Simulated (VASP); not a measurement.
Given:

```
Ca
1.0
    0.00000     2.79000     2.79000
    2.79000     0.00000     2.79000
    2.79000     2.79000     0.00000
Ca
1
Direct
  0.00000   0.00000   0.00000
```

All values below come from MS2 meta-GGA, VASP's PBE PAW potentials (set 64) (plane waves; VASP). Numerical set-up: 520 eV cut-off, 10×10×10 Γ-centred mesh, first-order Methfessel-Paxton smearing of 0.10 eV, potentials Ca_sv.

Energy and stress use the plane-wave basis of the starting cell.

Problem. The ions, cell shape and volume are relaxed. Predict the relaxed structure.

Solution. 
```
Ca
1.0
    0.00000     2.77095     2.77095
    2.77095     0.00000     2.77095
    2.77095     2.77095     0.00000
Ca
1
Direct
  0.00000   0.00000   0.00000
```
Space group Fm-3m (225), at a tolerance of 0.03 Å.

Problem. How does the volume change from the first to the last step?

Solution. The volume changes by -2.0 %, in 4 ionic steps. The energy falls too, but by how much isn't resolved: the first step's energy and pressure don't lie on one smooth curve with the later ones, a numerical artefact as large as the change itself.

```json
[
 {"step": "1", "E(σ→0) (eV)": "-7.3246", "max force (eV/Å)": "0.000", "pressure (GPa)": "-0.20", "volume (Å³)": "43.44"},
 {"step": "2", "E(σ→0) (eV)": "-7.3257", "max force (eV/Å)": "0.000", "pressure (GPa)": "-0.23", "volume (Å³)": "43.09"},
 {"step": "3", "E(σ→0) (eV)": "-7.3260", "max force (eV/Å)": "0.000", "pressure (GPa)": "0.21", "volume (Å³)": "42.07"},
 {"step": "4", "E(σ→0) (eV)": "-7.3262", "max force (eV/Å)": "0.000", "pressure (GPa)": "0.00", "volume (Å³)": "42.55"}
]
```

The crystal is elemental Ca in the fcc structure. This run relaxes it. Symmetry was kept, so distortions that lower it aren't found.
